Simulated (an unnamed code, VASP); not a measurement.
# PtS2 (1T-PtS2 monolayer) in two plane-wave programs, part 2 of 2

One calculation is typed for both programs; each brings its own data sets. How far apart do they land? Of the first pair: The structure shown is the start of the unnamed-code relaxation below; VASP solves that cell, so the two are compared at the walk's first step.

VASP 6.6.1 and the unnamed code.

So far: Starting point; the unnamed code: relaxation, PBE with D3(BJ); VASP: single point, PBE with D3(BJ), start cell, pair 1.

## 3. VASP: single point, PBE with D3(BJ), start cell, pair 1 (continued)

Level of this step: PBE with D3(BJ); plane waves and PAW (S, Pt) (VASP).

Numbers of over 12 decimals in the logs are rounded to 6 here.

OUTCAR, selected parts (step 3):

```text
ion  position               nearest neighbor table
   1  0.667  0.333  0.323-   3 2.29   3 2.29   3 2.29
   2  0.333  0.667  0.396-   3 2.29   3 2.29   3 2.29
   3  0.000  0.000  0.360-   2 2.29   1 2.29   1 2.29   2 2.29   2 2.29   1 2.29

  LATTYP: Found a hexagonal cell.
 ALAT       =     3.5700000000
 C/A-ratio  =     7.7950064426

 Subroutine GETGRP returns: Found 12 space group operations
 (whereof  6 operations were pure point group operations)

The static configuration has the point symmetry C_3v.
 The point group associated with its full space group is D_3d.

 Found     19 irreducible k-points:

   k-points           NKPTS =     19   k-points in BZ     NKDIM =     19   number of bands    NBANDS=     17

   dimension x,y,z NGX =    24 NGY =   24 NGZ =  192
   dimension x,y,z NGXF=    48 NGYF=   48 NGZF=  384

   ENCUT  =  400.0 eV  29.40 Ry    5.42 a.u.   5.82  5.82 45.38*2*pi/ulx,y,z

   NELECT =      22.0000    total number of electrons

 k-points in reciprocal lattice and weights: Automatic mesh
   0.00000000  0.00000000  0.00000000       0.007
   0.08333333  0.00000000  0.00000000       0.042
   0.16666667  0.00000000  0.00000000       0.042
   0.25000000  0.00000000  0.00000000       0.042
   0.33333333 -0.00000000  0.00000000       0.042
   0.41666667  0.00000000  0.00000000       0.042
   0.50000000  0.00000000  0.00000000       0.021
   0.08333333  0.08333333  0.00000000       0.042
   0.16666667  0.08333333  0.00000000       0.083
[...]
0.33333333  0.25000000  0.00000000       0.083
   0.33333333  0.33333333  0.00000000       0.014

 dipolmoment           0.000000      0.000000     -0.000001 electrons x Angstroem

 average (electrostatic) potential at core
       1 -95.4748       2 -95.4748       3 -78.7060

 E-fermi :  -2.9529

 k-point     1 :       0.0000    0.0000    0.0000
  band No.  band energies     occupation
    ...
      7      -7.6105      2.00000
      8      -4.8719      2.00000
      9      -4.6941      2.00000
     10      -4.6941      2.00000
     11      -4.4056      2.00000
     12      -0.2520      0.00000
     13      -0.2520      0.00000
     14       1.3673      0.00000
     15       1.4462      0.00000
     16       2.2189      0.00000
    ...

 k-point     2 :       0.0833    0.0000    0.0000
  band No.  band energies     occupation
    ...
      7      -7.6917      2.00000
      8      -5.2652      2.00000
      9      -4.6750      2.00000
     10      -4.6714      2.00000
     11      -4.1032      2.00000
     12      -0.7769      0.00000
     13      -0.4320      0.00000
     14       1.5805      0.00000
     15       1.6195      0.00000
     16       2.3325      0.00000
    ...

 k-point     3 :       0.1667    0.0000    0.0000
  band No.  band energies     occupation
    ...
      7      -7.8737      2.00000
      8      -5.9516      2.00000
      9      -4.7352      2.00000
     10      -4.1945      2.00000
     11      -4.0985      2.00000
     12      -1.6922      0.00000
     13      -0.7294      0.00000
     14       1.9753      0.00000
     15       2.0194      0.00000
     16       2.5759      0.00000
    ...

 Edisp (eV)   -0.84295

  Total       6.53064     6.53064     6.10724    -0.00000     0.00000     0.00000
  in kB      34.06547    34.06548    31.85693    -0.00000     0.00000     0.00000
  external pressure =       33.33 kB  Pullay stress =        0.00 kB

  energy-cutoff  :      400.00
  volume of cell :      307.15
      direct lattice vectors                 reciprocal lattice vectors
     3.570000000  0.000000000  0.000000000     0.280112045  0.161722748  0.000000000
    -1.785000000  3.091711000  0.000000000     0.000000000  0.323445497  0.000000000
     0.000000000  0.000000000 27.828173000     0.000000000  0.000000000  0.035934806

 POSITION                                       TOTAL-FORCE (eV/Angst)
 -----------------------------------------------------------------------------------
      1.78500      1.03057      9.00000         0.000000     -0.000000     -3.044234
      0.00000      2.06114     11.01409        -0.000000     -0.000000      3.044234
      0.00000      0.00000     10.00704        -0.000000      0.000000      0.000000
 -----------------------------------------------------------------------------------
    total drift:                               -0.000000      0.000458     -0.000027

  FREE ENERGIE OF THE ION-ELECTRON SYSTEM (eV)
  ---------------------------------------------------
  free  energy   TOTEN  =       -15.6361550674 eV

  energy  without entropy=      -15.6361550077  energy(sigma->0) =      -15.63615504

 vacuum level on the upper side and lower side of the slab         2.200         2.200

 total charge
# of ion       s       p       d       tot
------------------------------------------
    1        1.356   2.348   0.000   3.704
    2        1.356   2.348   0.000   3.704
    3        0.769   0.973   8.097   9.839
--------------------------------------------------
tot          3.481   5.670   8.097  17.248

[... 3 further parts left out ...]
```

## 4. Comparison

Known differences besides the potentials themselves: the unnamed code cuts the interaction across the vacuum, VASP repeats the sheet with a dipole correction (LDIPOL); the data sets hold 30 valence electrons in the unnamed code (on its default PAW (the set named soft_2) files) and 22 in VASP; the cutoff is 420 eV in the unnamed code and 400 eV in VASP. Total energies have different zeros and are not compared.

Forces (eV/Å; atoms numbered as in POSCAR):

```tsv
atom	unnamed code x, y, z	VASP x, y, z
S1	0.000, 0.000, -3.086	0.000, 0.000, -3.044
S2	0.000, 0.000, 3.086	0.000, 0.000, 3.044
Pt3	0.000, 0.000, 0.000	0.000, 0.000, 0.000
```

The forces differ by 20 meV/Å r.m.s., which is 1.4 % of the r.m.s. force of 1.435 eV/Å (both taken over all components). Where the cell holds vacuum, a pressure given here is an average over it and none of the material.

## 5. The unnamed code: relaxation, PBE with D3(BJ)

This run makes the geometry at which the two programs are then compared.

The structure compared here is the end of the unnamed-code relaxation.

This is the run of step 2 again, met here at its other cell.

## 6. VASP: single point, PBE with D3(BJ), relaxed cell, pair 2

The same cell, functional, mesh and smearing now go to VASP, with its own data sets.

INCAR reads:

```
SYSTEM = PtS2
PREC = Accurate
ENCUT = 400
EDIFF = 1E-06
NELM = 120
ISMEAR = -1
SIGMA = 0.05
LREAL = .FALSE.
ALGO = Normal
GGA = PE
IVDW = 12
NBANDS = 17
LASPH = .TRUE.
LORBIT = 11
LWAVE = .FALSE.
LCHARG = .FALSE.
ISIF = 2
LDIPOL = .TRUE.
IDIPOL = 3
DIPOL = 0.5 0.5 0.36
LVHAR = .TRUE.
GGA_COMPAT = .FALSE.
EFERMI = MIDGAP
NELMDL = -8
```

POSCAR reads:

```
PtS2
1.0
    3.5414946606      0.0000000000      0.0000000000
   -1.7707473303      3.0670243434      0.0000000000
    0.0000000000      0.0000000000     27.8281727885
S Pt
2 1
Direct
    0.6666666667      0.3333333333      0.3149774240
    0.3333333333      0.6666666667      0.4042248946
    0.0000000000      0.0000000000      0.3596011593
```

KPOINTS reads:

```
Automatic mesh
0
Gamma
12 12 1
0 0 0
```

The projector-augmented-wave data sets are S and Pt (PBE family, release 64).

On the command line:

```sh
mpirun -np 1 vasp_std
```

The log of the run:

```text
[... set-up lines as in an earlier step ...]
 entering main loop
       N       E                     dE             d eps       ncg     rms          rms(c)
DAV:   1     0.164883384852E+03    0.16488E+03   -0.62911E+03   646   0.750E+02
DAV:   2     0.176804845222E+01   -0.16312E+03   -0.15388E+03  1051   0.159E+02
DAV:   3    -0.164696643808E+02   -0.18238E+02   -0.18122E+02   791   0.693E+01
DAV:   4    -0.168212064745E+02   -0.35154E+00   -0.35109E+00   930   0.113E+01
[...]
DAV:  20    -0.154524328420E+02    0.65101E-05   -0.23583E-05   938   0.267E-02    0.101E-01
DAV:  21    -0.154524244141E+02    0.84280E-05   -0.30177E-05   821   0.267E-02    0.277E-02
DAV:  22    -0.154524251138E+02   -0.69972E-06   -0.42975E-06   918   0.106E-02
   1 F= -.16280112E+02 E0= -.16280112E+02  d E =-.475713E-08
```

From OUTCAR (step 6):

```text
 Edisp (eV)   -0.82769

  Total      -0.17830    -0.17830    -0.11838     0.00000    -0.00000     0.00000
  in kB      -0.94509    -0.94509    -0.62749     0.00000    -0.00000     0.00000
  external pressure =       -0.84 kB  Pullay stress =        0.00 kB

 POSITION                                       TOTAL-FORCE (eV/Angst)
 -----------------------------------------------------------------------------------
      1.77075      1.02234      8.76525        -0.000000      0.000000      0.038518
     -0.00000      2.04468     11.24884         0.000000     -0.000000     -0.038518
      0.00000      0.00000     10.00704        -0.000000      0.000000      0.000000
 -----------------------------------------------------------------------------------
    total drift:                               -0.000000      0.000000      0.000011

  FREE ENERGIE OF THE ION-ELECTRON SYSTEM (eV)
  ---------------------------------------------------
  free  energy   TOTEN  =       -16.2801122754 eV

  energy  without entropy=      -16.2801122707  energy(sigma->0) =      -16.28011227

[... 1 part as in an earlier step ...]

[... 2 further parts left out ...]
[key lines of the parts left out:]
E-fermi :  -3.1919
```

## 7. Comparison

What differs besides the data sets and the points named for the pairs above, as far as they apply: the data sets hold 30 valence electrons in the unnamed code (on its default PAW (the set named soft_2) files) and 22 in VASP. Total energies have different zeros and are not compared.

Both answers:

```tsv
quantity	unnamed code	VASP	difference
gap on the k mesh (eV)	1.821	1.826	-0.005
```

The largest component of a force difference here is 38 meV/Å. A gap on the mesh is an upper bound, since the band edges may lie between its points; neither run holds spin-orbit coupling, which can move the band edges of a compound of Pt. VASP's last cycles still show a density residual of 3e-03, so its state may not be settled. Where the cell holds vacuum, a pressure given here is an average over it and none of the material.

## 8. Further runs

Further runs change the set-up of one program: the unnamed code's method, potentials or start, or VASP's data sets, cutoff or form of LDA. The table gives the unnamed code less VASP for each quantity, since a change that brings one quantity closer may part another.

```tsv
run	r.m.s. force difference (meV/Å)	gap on the k mesh (eV)
as above	18	-0.0047
VASP with the data sets S and Pt_sv_GW and a cutoff of 430 eV	5.3	-0.0068
```

## 9. Outcome

| Item | Value |
| --- | --- |
| r.m.s. force difference (single point, PBE with D3(BJ), start cell, pair 1) | 1.4 % of the r.m.s. force |
| r.m.s. force difference (single point, PBE with D3(BJ), relaxed cell, pair 2) | 18 meV/Å |

In words: The r.m.s. force difference is 18 meV/Å (single point, PBE with D3(BJ), relaxed cell, pair 2), beyond the 12 meV/Å picked in this series as the mark of a large difference. The data sets hold unlike numbers of valence electrons (30 in the unnamed code and 22 in VASP), so part of the differences may come from the potentials. Single point, PBE with D3(BJ), relaxed cell, pair 2, VASP with the data sets S and Pt_sv_GW and a cutoff of 430 eV: r.m.s. force difference goes from 18 to 5.3 meV/Å; the difference in gap on the k mesh goes from -0.0047 to -0.0068 eV. Such differences can come from data sets, numerical settings and the points named under the comparisons, not from the functional's error against experiment.

[Lines on the potential files, build, host, timing and source positions are cut from VASP's logs without a mark.]

[Logs are printed without paths, hosts, clocks, repeated set-up lines and the standing remarks that a program may print on its own settings, such as how far it seeks lower states.]

[Hosts, paths, dates, database ids (printed as entryN), source tags and the programs' standing remarks are cut or masked in the printed files.]

[VASP runs that did not converge can be left out without a line of their own.]
